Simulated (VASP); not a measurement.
VASP runs on Cu₄KAs₂ (space group R-3m) share one base input (PBEsol GGA, plane waves, VASP's PBE PAW potentials (set 64)) and change the settings named in each case.

KPOINTS:
```
kpoints
0
gamma
5 5 5
```

INCAR:
```
SYSTEM = K(Cu2As)2
PREC = Accurate
ENCUT = 300
EDIFF = 1E-6
NELM = 100
ALGO = Normal
LREAL = .FALSE.
LASPH = .TRUE.
ISMEAR = -1
SIGMA = 0.05
GGA = PS
LMAXMIX = 4
LWAVE = .FALSE.
LCHARG = .FALSE.
ISIF = 2
```

**POSCAR**
```
K(Cu2As)2
1.0
  2.0434350000   1.1797780000   8.6222530000
 -2.0434350000   1.1797780000   8.6222530000
  0.0000000000  -2.3595550000   8.6222530000
K Cu As
1 4 2
Direct
  0.0000000000   0.0000000000   0.0000000000
  0.8546770000   0.8546770000   0.8546770000
  0.1453230000   0.1453230000   0.1453230000
  0.5533930000   0.5533930000   0.5533930000
  0.4466070000   0.4466070000   0.4466070000
  0.7591870000   0.7591870000   0.7591870000
  0.2408130000   0.2408130000   0.2408130000
```

POTCAR, in this order: K_sv Cu As (PBE.64 set). Program: vasp_std.

```csv
change,E(σ→0) (eV/atom),pressure (GPa),−TS (eV)
base run,-4.2659,-2.36,-0.0168
"GGA removed, POTCAR K_sv Cu As (LDA.64 set)",-4.5791,-5.61,-0.0168
"GGA_COMPAT = .FALSE., LNONCOLLINEAR = .TRUE., LSORBIT = .TRUE., MAGMOM = 0.0 0.0 0.0 0.0 0.0 0.0 0.0 0.0 0.0 0.0 0.0 0.0 0.0 0.0 0.0 0.0 0.0 0.0 0.0 0.0 0.0, program vasp_ncl",-4.2730,-2.35,-0.0168
KPOINTS 1×1×1 Γ-centred mesh,-1.6001,26.57,-0.2384
```
 Energies of different potentials or functionals have different zeros. At this cut-off the stress carries a Pulay error, which pulls relaxed volumes low.

The structure comes from a computed database's Cu4KAs2 entry; how it stands against other phases isn't given here. The cell was not relaxed at this level, and it may have been scaled. The electron count is odd and the run is not spin-polarised, which forces a metal.
